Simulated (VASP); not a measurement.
# Hf4WS2 (an interface model) in VASP: single point with PBEsol+D3(BJ)

Aim: the single point of Hf4WS2 (an interface model) with PBEsol+D3(BJ).

Everything below comes from runs of VASP 6.6.1. Logs are shortened: lines on timing, memory, paths and dates and some standing lists are left out, and cuts for length are marked.

**1. Starting point**

The cell holds a interface, 7 atoms: a = 3.124 Å, b = 3.124 Å, c = 27.435 Å, α = 90.00°, β = 90.00°, γ = 120.00°.

The cell was built by a generator and needn't be a form met in nature.

**2. Single point, PBEsol+D3(BJ)**

Contents of INCAR:

```
PREC = Accurate
ENCUT = 520
EDIFF = 1E-7
ISMEAR = 1
SIGMA = 0.1
LREAL = F
LASPH = T
NELM = 100
ALGO = Fast
ISIF = 2
LWAVE = F
LCHARG = F
LDIPOL = T
IDIPOL = 3
DIPOL = 0.5 0.5 0.512
GGA = PS
IVDW = 12
NBANDS = 42
```

Contents of KPOINTS:

```
Automatic mesh
0
Gamma
  18 18 1
```

Contents of POSCAR:

```
Hf4WS2
1.0
    3.1236330269      0.0000000000      0.0000000000
   -1.5618165135      2.7051455534      0.0000000000
    0.0000000000      0.0000000000     27.4354155915
Hf S W
4 2 1
Direct
    0.3333333333      0.6666666667      0.2551446679
    0.6666666667      0.3333333333      0.3409071097
    0.3333333333      0.6666666667      0.4346601272
    0.6666666667      0.3333333333      0.5229615596
    0.6666666667      0.3333333333      0.6176666098
    0.6666666667      0.3333333333      0.7334612600
    0.0000000000      1.0000000000      0.6763158037
```

Potentials or basis: VASP PAW PBE potentials, release 64 (Hf_pv, S, W_sv).

The run is started by

```console
$ cat potpaw_PBE.64/Hf_pv/POTCAR potpaw_PBE.64/S/POTCAR potpaw_PBE.64/W_sv/POTCAR > POTCAR
$ mpirun -np 1 vasp_std > vasp.out
```

OUTCAR:

```text
PREC = Accurate
   ENCUT = 520
   EDIFF = 1E-7
   ISMEAR = 1
   LREAL = F
   LASPH = T
   NELM = 100
   ISIF = 2
   GGA = PS
   IVDW = 12
 IVDW          = 12

 ion  position               nearest neighbor table
   1  0.333  0.667  0.255-   2 2.96   2 2.96   2 2.96
   2  0.667  0.333  0.341-   1 2.96   1 2.96   1 2.96   3 3.14   3 3.14   3 3.14
   3  0.333  0.667  0.435-   4 3.02   4 3.02   4 3.02   2 3.14   2 3.14   2 3.14
   4  0.667  0.333  0.523-   5 2.60   3 3.02   3 3.02   3 3.02
   5  0.667  0.333  0.618-   7 2.42   7 2.42   7 2.42   4 2.60
   6  0.667  0.333  0.733-   7 2.39   7 2.39   7 2.39
   7  0.000  0.000  0.676-   6 2.39   6 2.39   6 2.39   5 2.42   5 2.42   5 2.42

  LATTYP: Found a hexagonal cell.
 ALAT       =     3.1236330269
 C/A-ratio  =     8.7831750258

  Lattice vectors:

 A1 = (   3.1236330269,   0.0000000000,   0.0000000000)
 A2 = (  -1.5618165135,   2.7051455534,   0.0000000000)
 A3 = (   0.0000000000,   0.0000000000,  27.4354155915)

Analysis of symmetry for initial positions (statically):
=====================================================================
 Subroutine PRICEL returns:
 Original cell was already a primitive cell.

 Routine SETGRP: Setting up the symmetry group for a
 hexagonal supercell.

 Subroutine GETGRP returns: Found  6 space group operations
 (whereof  6 operations were pure point group operations)
 out of a pool of 24 trial point group operations.

The static configuration has the point symmetry C_3v.

Analysis of symmetry for dynamics (positions and initial velocities):
=====================================================================
 Subroutine PRICEL returns:
 Original cell was already a primitive cell.

 Routine SETGRP: Setting up the symmetry group for a
 hexagonal supercell.

 Subroutine GETGRP returns: Found  6 space group operations
 (whereof  6 operations were pure point group operations)
 out of a pool of 24 trial point group operations.

The dynamic configuration has the point symmetry C_3v.

 Subroutine INISYM returns: Found  6 space group operations
 (whereof  6 operations are pure point group operations),
 and found     1 'primitive' translations

----------------------------------------------------------------------------------------

                                     Primitive cell

  volume of cell :     231.8260

  direct lattice vectors                    reciprocal lattice vectors
     3.123633027  0.000000000  0.000000000     0.320140039  0.184832938  0.000000000
    -1.561816513  2.705145553  0.000000000     0.000000000  0.369665876  0.000000000
     0.000000000  0.000000000 27.435415591     0.000000000  0.000000000  0.036449238

  length of vectors
     3.123633027  3.123633027 27.435415591     0.369665876  0.369665876  0.036449238

  position of ions in fractional coordinates (direct lattice)
     0.333333333  0.666666667  0.255144668
     0.666666667  0.333333333  0.340907110
     0.333333333  0.666666667  0.434660127
     0.666666667  0.333333333  0.522961560
     0.666666667  0.333333333  0.617666610
     0.666666667  0.333333333  0.733461260
     0.000000000  0.000000000  0.676315804

  ion indices of the primitive-cell ions
   primitive index   ion index
                 1           1
                 2           2
                 3           3
                 4           4
                 5           5
                 6           6
                 7           7

----------------------------------------------------------------------------------------

 KPOINTS: Automatic mesh

Automatic generation of k-mesh.
 Grid dimensions read from file:
 generate k-points for:   18   18    1

 Generating k-lattice:

  Cartesian coordinates                     Fractional coordinates (reciprocal lattice)
     0.017785558  0.010268497  0.000000000     0.055555556  0.000000000  0.000000000
     0.000000000  0.020536993  0.000000000     0.000000000  0.055555556  0.000000000
     0.000000000  0.000000000  0.036449238     0.000000000  0.000000000  1.000000000

  Length of vectors
     0.020536993  0.020536993  0.036449238

  Shift w.r.t. Gamma in fractional coordinates (k-lattice)
     0.000000000  0.000000000  0.000000000

 Subroutine IBZKPT returns following result:
 ===========================================

 Found     37 irreducible k-points:

 Following reciprocal coordinates:
            Coordinates               Weight
  0.000000  0.000000  0.000000      1.000000
  0.055556  0.000000  0.000000      6.000000
  0.111111  0.000000  0.000000      6.000000
  0.166667  0.000000  0.000000      6.000000
  0.222222  0.000000  0.000000      6.000000
  0.277778  0.000000  0.000000      6.000000
[... 16 lines left out ...]
  0.333333  0.111111  0.000000     12.000000
  0.388889  0.111111  0.000000     12.000000
 [... further k-points ...]
   k-points           NKPTS =     37   k-points in BZ     NKDIM =     37   number of bands    NBANDS=     42
   number of dos      NEDOS =    301   number of ions     NIONS =      7
   total plane-waves  NPLWV = 120960
   dimension x,y,z NGX =    24 NGY =   24 NGZ =  210
   dimension x,y,z NGXF=    48 NGYF=   48 NGZF=  420
   ions per type =               4   2   1
   NGX,Y,Z   is equivalent  to a cutoff of  12.77, 12.77, 12.73 a.u.
   NGXF,Y,Z  is equivalent  to a cutoff of  25.55, 25.55, 25.45 a.u.
 SYSTEM =  unknown system
   PREC   = accura    normal or accurate (medium, high low for compatibility)
   ISTART =      0    job   : 0-new  1-cont  2-samecut
   ICHARG =      2    charge: 1-file 2-atom 10-const
   ISPIN  =      1    spin polarized calculation?
   LNONCOLLINEAR =      F non collinear calculations
   LSORBIT =      F    spin-orbit coupling
   LASPH  =      T    aspherical Exc in radial PAW
   ENCUT  =  520.0 eV  38.22 Ry    6.18 a.u.   5.81  5.81 51.01*2*pi/ulx,y,z
   NELM   =    100;   NELMIN=  2; NELMDL= -5     # of ELM steps
   EDIFF  = 0.1E-06   stopping-criterion for ELM
   LREAL  =      F    real-space projection
   EDIFFG = 0.1E-05   stopping-criterion for IOM
   NSW    =      0    number of steps for IOM
   IBRION =     -1    ionic relax: 0-MD 1-quasi-New 2-CG
   NFREE  =      0    steps in history (QN), initial steepest desc. (CG)
   ISIF   =      2    stress and relaxation
   ISYM   =      2    0-nonsym 1-usesym 2-fastsym
   POTIM  = 0.5000    time-step for ionic-motion
   TEBEG  =    0.0;   TEEND  =   0.0 temperature during run
   PSTRESS=    0.0 pullay stress
   NELECT =      66.0000    total number of electrons
   NUPDOWN=      -1.0000    fix difference up-down
   EMIN   =  10.00;   EMAX   =-10.00  energy-range for DOS
   EFERMI =   0.00;   METHOD = LEGACY
   ISMEAR =     1;   SIGMA  =   0.10  broadening in eV -4-tet -1-fermi 0-gaus
   EFERMI_NEDOS =   21; number of points for ismear=-14 and -15
   IALGO  =     68    algorithm
   IMIX   =      4    mixing-type and parameters
     AMIX     =   0.40;   BMIX     =  1.00
     AMIX_MAG =   1.60;   BMIX_MAG =  1.00
  volume/ion in A,a.u.               =      33.12       223.49
  Fermi-wavevector in a.u.,A,eV,Ry     =   1.076966  2.035171 15.780802  1.159856
  Thomas-Fermi vector in A             =   2.212865
   LORBIT       =      0    0 simple, 1 ext, 2 COOP (PROOUT), +10 PAW based schemes
   GGA     = PS    functional components
   LHFCALC =     F    Hartree Fock is set to
   AEXX    =    0.0000 exact exchange contribution
   IVDW    =    12    specifies the selected vdW correction
   LEPSILON=     F    determine dielectric tensor
   LRPA    =     F    only Hartree local field effects (RPA)
 non-spin polarized calculation
 RMM-DIIS sequential band-by-band and
 Methfessel and Paxton  Order N= 1 SIGMA  =   0.10
  energy-cutoff  :      520.00
  volume of cell :      231.83
 maximum number of plane-waves:      6282
 NGX is ok and might be reduce to    24
   NGX = 11   NGY = 11   NGZ =103

 dipolmoment           0.000000      0.000000     -0.000935 electrons x Angstroem

 number of electron      65.9999991 magnetization

 dipolmoment           0.000000      0.000000      0.004134 electrons x Angstroem

 Free energy of the ion-electron system (eV)
  ---------------------------------------------------
  ext. energy  EPLUGINS =         0.00000000
  ---------------------------------------------------
  free energy    TOTEN  =       -65.82035452 eV

  energy without entropy =      -65.81524141  energy(sigma->0) =      -65.81865015

 E-fermi :   1.9233     XC(G=0):  -7.2831

 val. band max:        1.9232613974   @ k =   0.4444   0.1111   0.0000
 cond. band min:       1.9238413140   @ k =   0.4444   0.0000   0.0000
 fundamental gap:      0.0005799166
 Fermi energy:         1.9233135098

 k-point     1 :       0.0000    0.0000    0.0000
  band No.  band energies     occupation
      1     -73.1053      2.00000
      2     -37.3842      2.00000
      3     -37.1980      2.00000
      4     -37.1980      2.00000
      5     -29.0013      2.00000
      6     -28.8351      2.00000
[... 34 lines left out ...]
     41       3.7064     -0.00000
     42       3.8129     -0.00000

 k-point     2 :       0.0556    0.0000    0.0000
  band No.  band energies     occupation
      1     -73.1047      2.00000
      2     -37.3819      2.00000
      3     -37.2107      2.00000
      4     -37.2009      2.00000
      5     -28.9945      2.00000
      6     -28.8306      2.00000
[... 34 lines left out ...]
     41       3.5023     -0.00000
     42       3.7670     -0.00000

 k-point     3 :       0.1111    0.0000    0.0000
  band No.  band energies     occupation
      1     -73.1027      2.00000
      2     -37.3752      2.00000
      3     -37.2471      2.00000
      4     -37.2093      2.00000
      5     -28.9753      2.00000
      6     -28.8179      2.00000
[... 897 lines left out ...]
      4     -37.3101      2.00000
      5     -28.9569      2.00000
      6     -28.8479      2.00000
[... 34 lines left out ...]
     41       4.1527      0.00000
     42       4.5794      0.00000

 k-point    24 :       0.3889    0.1111    0.0000
  band No.  band energies     occupation
      1     -73.0832      2.00000
      2     -37.5797      2.00000
      3     -37.3206      2.00000
      4     -37.3073      2.00000
      5     -29.0023      2.00000
      6     -28.8643      2.00000
[... 34 lines left out ...]
     41       4.3294      0.00000
     42       5.4607      0.00000

 [... further k-points ...]

------------------------ aborting loop because EDIFF is reached ----------------------------------------

 vacuum level on the upper side and lower side of the slab       (xc-potential included)        -0.180        -0.304

 Edisp (eV)   -2.83749

 E8    (eV) :    -2.0609

  FORCE on cell =-STRESS in cart. coord.  units (eV):
  Direction    XX          YY          ZZ          XY          YZ          ZX
  --------------------------------------------------------------------------------------
  -------------------------------------------------------------------------------------
  Total      -2.15589    -2.15589    -0.35473     0.00000    -0.00000     0.00000
  in kB     -14.89962   -14.89962    -2.45156     0.00000    -0.00000     0.00000
  external pressure =      -10.75 kB  Pullay stress =        0.00 kB

 VOLUME and BASIS-vectors are now :
 -----------------------------------------------------------------------------
  energy-cutoff  :      520.00
  volume of cell :      231.83
      direct lattice vectors                 reciprocal lattice vectors
     3.123633027  0.000000000  0.000000000     0.320140039  0.184832938  0.000000000
    -1.561816513  2.705145553  0.000000000     0.000000000  0.369665876  0.000000000
     0.000000000  0.000000000 27.435415591     0.000000000  0.000000000  0.036449238

 POSITION                                       TOTAL-FORCE (eV/Angst)
 -----------------------------------------------------------------------------------
     -0.00000      1.80343      7.00000         0.000000      0.000000      0.075189
      1.56182      0.90172      9.35293         0.000000     -0.000000     -0.065898
     -0.00000      1.80343     11.92508         0.000000     -0.000000      0.055579
      1.56182      0.90172     14.34767         0.000000     -0.000000     -0.065818
      1.56182      0.90172     16.94594        -0.000000      0.000000     -0.029157
      1.56182      0.90172     20.12281        -0.000000     -0.000000      0.022860
      0.00000      0.00000     18.55501         0.000000      0.000000      0.007244
 -----------------------------------------------------------------------------------
    total drift:                               -0.000000      0.000000      0.000276

  FREE ENERGIE OF THE ION-ELECTRON SYSTEM (eV)
  ---------------------------------------------------
  free  energy   TOTEN  =       -68.6578402843 eV

  energy  without entropy=      -68.6527271806  energy(sigma->0) =      -68.65613592

 vacuum level on the upper side and lower side of the slab         6.252         6.122
```

Run time: 32 min. Hardware: 1 thread of Intel Xeon Platinum 8375C at 2.90GHz (Ice Lake), shared host; peak memory 0.57 GiB.

What came out:

```yaml
Free_energy: -68.6578 eV
Largest_force: 0.075 eV/Å
Band_gap_on_the_k_mesh: none (metal or under the smearing width)
Dispersion_energy_per_atom: -0.405 eV
```

Forces in eV/Å, atoms in the order of the input:
```
Hf   0.000  0.000  0.075
Hf   0.000  0.000 -0.066
Hf   0.000  0.000  0.056
Hf   0.000  0.000 -0.066
S    0.000  0.000 -0.029
S    0.000  0.000  0.023
W    0.000  0.000  0.007
```

Caveat: the PAW data sets were made with another functional, which shifts forces and pressure a little.
